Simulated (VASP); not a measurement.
Enthalpies of BaTe started in several structure types, each of which keeps its space group, in meV/atom over the rock salt form. These are PBEsol GGA, VASP's PBE PAW potentials (set 64) (plane waves; VASP 6.6.1) values and carry that method's errors.

```tsv
P (GPa)	zinc blende	CsCl type	rock salt
0	332	130	0
5	738	-31	0
10	1052	-167	0
20	1549	-409	0
30	1951	-619	0
45	2458	-893	0
```

Question: Which of these forms is stable at each pressure?

Answer: The rock salt form is lowest at zero pressure; CsCl type takes over from rock salt near 4 GPa (by linear interpolation, static lattice, among these forms alone).

Structures that changed their space group on the way, and pressures that one of them lacks, are left out.
